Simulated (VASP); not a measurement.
OSZICAR of a VASP run on CaF₂ (fluorite):

**OSZICAR**
```
       N       E                     dE             d eps       ncg     rms          rms(c)
DAV:   1     0.219802329003E+03    0.21980E+03   -0.13927E+04   640   0.152E+03
DAV:   2    -0.878510087588E+01   -0.22859E+03   -0.22431E+03   808   0.391E+02
DAV:   3    -0.183063798793E+02   -0.95213E+01   -0.95125E+01   752   0.891E+01
DAV:   4    -0.186403078064E+02   -0.33393E+00   -0.33384E+00  1048   0.128E+01
DAV:   5    -0.186437045108E+02   -0.33967E-02   -0.33967E-02   736   0.143E+00    0.803E+00
DAV:   6    -0.173087897584E+02    0.13349E+01   -0.73184E+00   688   0.191E+01    0.310E+00
DAV:   7    -0.173130966146E+02   -0.43069E-02   -0.18263E-01   808   0.394E+00    0.167E+00
DAV:   8    -0.173317887259E+02   -0.18692E-01   -0.35306E-02   824   0.230E+00    0.187E-01
DAV:   9    -0.173360673041E+02   -0.42786E-02   -0.80726E-03   816   0.707E-01    0.138E-01
DAV:  10    -0.173369021363E+02   -0.83483E-03   -0.13916E-03   760   0.286E-01    0.331E-02
DAV:  11    -0.173369139884E+02   -0.11852E-04   -0.10002E-04   904   0.913E-02    0.159E-02
DAV:  12    -0.173369202826E+02   -0.62942E-05   -0.21835E-05   768   0.466E-02    0.302E-03
DAV:  13    -0.173369207486E+02   -0.46604E-06   -0.43985E-06   976   0.168E-02    0.390E-03
DAV:  14    -0.173369202906E+02    0.45804E-06   -0.97431E-07   832   0.975E-03    0.639E-04
DAV:  15    -0.173369202830E+02    0.76070E-08   -0.40979E-08   568   0.209E-03
   1 F= -.17660170E+02 E0= -.17660170E+02  d E =-.240904E-11
```

Which electronic solver shows in the log?

It is blocked Davidson (ALGO = Normal, or the opening steps of other solvers). The INCAR had ALGO = Normal.

Can the final energy be trusted as converged?

The run converged. It stopped with EDIFF = 1E-7, NELM = 100 (PBE GGA with D3 dispersion (zero damping), plane waves, VASP's PBE PAW potentials (set 64)).

The compound is CaF2 in the fluorite structure. It was relaxed first.
